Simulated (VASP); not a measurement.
Calculation: LDA (Ceperley-Alder, Perdew-Zunger), VASP's LDA PAW potentials (set 64) (plane waves; VASP).

Input for VASP

**KPOINTS**
```
Automatic mesh
0
Gamma
7 7 5
0 0 0
```

### POSCAR
```
Se
1.0
  1.7479744587  -3.0275805173   0.0000000000
  1.7479744587   3.0275805173   0.0000000000
  0.0000000000   0.0000000000   5.0933310954
Se
3
Direct
  1.0000000000   0.2947978428   0.6666670000
  0.7052021572   0.7052021572   0.0000000000
  0.2947978428   1.0000000000   0.3333330000
```

**INCAR**
```
LMAXMIX=4
ISIF=3   # ions, shape and volume
LREAL=F   # projection in real space or not
ALGO=Normal   # blocked Davidson
PREC=Accurate
LCHARG=F
NSW=40   # most ionic steps
IBRION=2
EDIFF=1E-6   # SCF stop (eV)
SYSTEM=Se
NELM=100   # most electronic steps
ENCUT=500   # plane-wave cut-off (eV)
ISMEAR=0   # Gaussian
SIGMA=0.05
LWAVE=F
LASPH=T
PSTRESS=200   # kbar
EDIFFG=-0.02
```

POTCAR, in this order: Se (LDA.64 set). Program: vasp_std.

The run wrote:

**OUTCAR**
```
 ion  position               nearest neighbor table
   1  0.000  0.295  0.667-   2 2.46   3 2.46   2 2.74   2 2.74   3 2.74   3 2.74
   2  0.705  0.705  0.000-   3 2.46   1 2.46   1 2.74   3 2.74   3 2.74   1 2.74
   3  0.295  0.000  0.333-   2 2.46   1 2.46   2 2.74   2 2.74   1 2.74   1 2.74
  LATTYP: Found a hexagonal cell.
 ALAT       =     3.4959488693
 C/A-ratio  =     1.4569237954
 Subroutine PRICEL returns:
 Original cell was already a primitive cell.
 Subroutine GETGRP returns: Found  6 space group operations
The static configuration has the point symmetry C_2 .
 The point group associated with its full space group is D_3 .
The dynamic configuration has the point symmetry C_2 .
 Subroutine INISYM returns: Found  6 space group operations
 Subroutine IBZKPT returns following result:
 Found     32 irreducible k-points:

 Following reciprocal coordinates:
            Coordinates               Weight
  0.000000  0.000000  0.000000      1.000000
  0.142857  0.000000  0.000000      6.000000
  0.285714  0.000000  0.000000      6.000000
  0.428571  0.000000  0.000000      6.000000
  0.142857  0.142857  0.000000      6.000000
  0.285714  0.142857  0.000000     12.000000
  0.428571  0.142857  0.000000      6.000000
  0.285714  0.285714  0.000000      6.000000
  0.000000  0.000000  0.200000      2.000000
  0.142857  0.000000  0.200000      6.000000
  0.000000  0.142857  0.200000      6.000000
  0.285714  0.000000  0.200000      6.000000
  0.000000  0.285714  0.200000      6.000000
  0.428571  0.000000  0.200000      6.000000
  0.000000  0.428571  0.200000      6.000000
  0.142857  0.142857  0.200000     12.000000
  0.285714  0.142857  0.200000     12.000000
 -0.142857  0.428571  0.200000     12.000000
  0.428571  0.142857  0.200000     12.000000
  0.285714  0.285714  0.200000     12.000000
  0.000000  0.000000  0.400000      2.000000
...
```

OSZICAR:
```
       N       E                     dE             d eps       ncg     rms          rms(c)
DAV:   1     0.826032814556E+02    0.82603E+02   -0.78570E+03   832   0.118E+03
DAV:   2    -0.681750154277E+01   -0.89421E+02   -0.86216E+02  1164   0.187E+02
DAV:   3    -0.117880414521E+02   -0.49705E+01   -0.49294E+01  1022   0.497E+01
DAV:   4    -0.118283841835E+02   -0.40343E-01   -0.40299E-01   932   0.508E+00
DAV:   5    -0.118286935742E+02   -0.30939E-03   -0.30938E-03   992   0.390E-01    0.105E+01
DAV:   6    -0.117915080552E+02    0.37186E-01   -0.17575E-02   922   0.893E-01    0.638E+00
DAV:   7    -0.117765528143E+02    0.14955E-01   -0.31097E-02   912   0.117E+00    0.137E-01
DAV:   8    -0.117760770227E+02    0.47579E-03   -0.26497E-03   887   0.394E-01    0.860E-02
DAV:   9    -0.117760791512E+02   -0.21286E-05   -0.14831E-04  1007   0.815E-02    0.284E-02
DAV:  10    -0.117760790498E+02    0.10139E-06   -0.14658E-06   604   0.105E-02
   1 F= -.50465898E+01 E0= -.50465898E+01  d E =-.504659E+01
```

File OUTCAR:
```
------------------------ aborting loop because EDIFF is reached ----------------------------------------
  FORCE on cell =-STRESS in cart. coord.  units (eV):
  Direction    XX          YY          ZZ          XY          YZ          ZX
  --------------------------------------------------------------------------------------
  Total        6.7066970      6.7066968      6.7523682      0.0000000      0.0000000      0.0000000
  in kB      199.3226167    199.3226094    200.6799616      0.0000000      0.0000000      0.0000000
  external PRESSURE =      -0.2249374 kB  Pullay stress =     200.0000000 kB
  volume of cell :       53.91
      direct lattice vectors                 reciprocal lattice vectors
     1.747974459 -3.027580517  0.000000000     0.286045370 -0.165148374  0.000000000
     1.747974459  3.027580517  0.000000000     0.286045370  0.165148374  0.000000000
     0.000000000  0.000000000  5.093331095     0.000000000  0.000000000  0.196335165
 POSITION                                       TOTAL-FORCE (eV/Angst)
 -----------------------------------------------------------------------------------
      0.51530      0.89252      3.39556         0.005224      0.009048      0.000000
      2.46535      0.00000      0.00000        -0.010448      0.000000     -0.000000
      0.51530     -0.89252      1.69778         0.005224     -0.009048     -0.000000
 -----------------------------------------------------------------------------------
    total drift:                               -0.000249     -0.000438      0.000014
  FREE ENERGIE OF THE ION-ELECTRON SYSTEM (eV)
  ---------------------------------------------------
  free  energy   TOTEN  =       -11.7760790498 eV

  energy  without entropy=      -11.7760790497  energy(sigma->0) =      -11.77607905
  enthalpy is  TOTEN    =        -5.0465898270 eV   P V=        6.7294892228

 reached required accuracy - stopping structural energy minimisation
```
(Selected blocks of OUTCAR.)

**OUTCAR**
```
 val. band max:        7.4242469829   @ k =   0.2857   0.2857   0.4000

 cond. band min:       7.8273981451   @ k =   0.0000   0.4286   0.4000


 Fermi energy:         7.6277289637

 k-point     1 :       0.0000    0.0000    0.0000
  band No.  band energies     occupation
      1     -10.5677      2.00000
      2      -5.6305      2.00000
      3      -5.6305      2.00000
      4       4.2182      2.00000
      5       4.8493      2.00000
      6       4.8493      2.00000
      7       5.5908      2.00000
      8       5.5908      2.00000
      9       6.1212      2.00000
     10       9.2869      0.00000
     11       9.2869      0.00000
     12      10.4673      0.00000
     13      13.5348      0.00000

 k-point     2 :       0.1429    0.0000    0.0000
  band No.  band energies     occupation
      1     -10.2946      2.00000
      2      -5.5513      2.00000
      3      -5.4691      2.00000
      4       2.2180      2.00000
      5       3.4224      2.00000
      6       3.7899      2.00000
      7       6.4003      2.00000
      8       6.7242      2.00000
      9       7.3552      2.00000
     10       8.5796      0.00000
     11       8.9017      0.00000
     12       9.7878      0.00000
     13      12.6677      0.00000

 k-point     3 :       0.2857    0.0000    0.0000
  band No.  band energies     occupation
      1      -9.5028      2.00000
      2      -5.6566      2.00000
      3      -5.0321      2.00000
      4       0.3981      2.00000
      5       1.8286      2.00000
      6       2.8259      2.00000
      7       4.6877      2.00000
      8       6.8450      2.00000
      9       7.1257      2.00000
     10       8.4016      0.00000
     11       8.9472      0.00000
     12      10.7793      0.00000
     13      11.0867      0.00000

 k-point     4 :       0.4286    0.0000    0.0000
  band No.  band energies     occupation
      1      -8.3517      2.00000
      2      -6.5208      2.00000
      3      -4.5760      2.00000
...
```

This is selenium kept in its trigonal chain structure, the stable form at ambient pressure. It was relaxed first under an external pressure of 20 GPa, where real selenium has already changed to another phase. The band edges are the extremes on the 7×7×5 mesh, so the true gap of this structure can be smaller.
